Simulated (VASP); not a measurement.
Level of theory: PBE GGA, VASP's PBE PAW potentials (set 64) (plane waves; VASP).

Input for VASP

### POSCAR
```
CdI2
1
    2.1651461853    -3.7501435046    -0.0000000000
    2.1651461853     3.7501435046     0.0000000000
    0.0000000000     0.0000000000     7.4081580340
Cd I
1 2
Direct
  0.0000000000   1.0000000000   0.0000000000
  0.3333330000   0.6666670000   0.2318990077
  0.6666670000   0.3333330000   0.7681009923
```

INCAR:
```
ALGO = Normal
EDIFF = 1E-7
EDIFFG = -0.01
ENCUT = 480
GGA = PE
IBRION = 2
ISIF = 3
ISMEAR = 0
LASPH = T
LCHARG = F
LMAXMIX = 4
LREAL = F
LWAVE = F
NELM = 100
NSW = 40
PREC = Accurate
PSTRESS = 150
SIGMA = 0.05
SYSTEM = CdI2
```

**KPOINTS**
```
Automatic mesh
0
Gamma
6 6 4
0 0 0
```

POTCAR, in this order: Cd I (PBE.64 set). Program: vasp_std.

Energy and stress use the plane-wave basis of the starting cell. Without a dispersion term in the relaxation, distances and binding between the weakly bound layers, chains or molecules are unreliable, and so is what depends on them. Unless said otherwise, spin-orbit coupling is left out, though it shifts the bands of the heavy elements here.

Task: What does the run give for the energy per atom (σ→0), volume per atom, band gap (on the k-mesh)?

Result: 
* **energy per atom (σ→0)**: -1.479 eV/atom
* **band gap (on the k-mesh)**: 1.51 eV
* **volume per atom**: 26.93 Å³/atom

### OSZICAR
```
...
       N       E                     dE             d eps       ncg     rms          rms(c)
DAV:   1    -0.443720267046E+01    0.14231E-02   -0.10199E-02   850   0.693E-01    0.598E-02
DAV:   2    -0.443718542484E+01    0.17246E-04   -0.35945E-04  1019   0.152E-01    0.430E-02
DAV:   3    -0.443717085567E+01    0.14569E-04   -0.13947E-05   951   0.337E-02    0.235E-02
DAV:   4    -0.443716716465E+01    0.36910E-05   -0.59132E-06   930   0.214E-02    0.402E-03
DAV:   5    -0.443716735216E+01   -0.18751E-06   -0.55624E-07   858   0.723E-03    0.250E-03
DAV:   6    -0.443716738200E+01   -0.29841E-07   -0.14541E-08   420   0.909E-04
  18 F= 0.31277328E+01 E0= 0.31277328E+01  d E =-.477564E-04
```

The compound is CdI2 in the 1T layered structure. This run relaxes it under an external pressure of 15 GPa. F and E0 in the last line of OSZICAR therefore include the pressure–volume term (an enthalpy per cell), while the energy per atom above leaves it out. Symmetry was kept, so distortions that lower it aren't found.
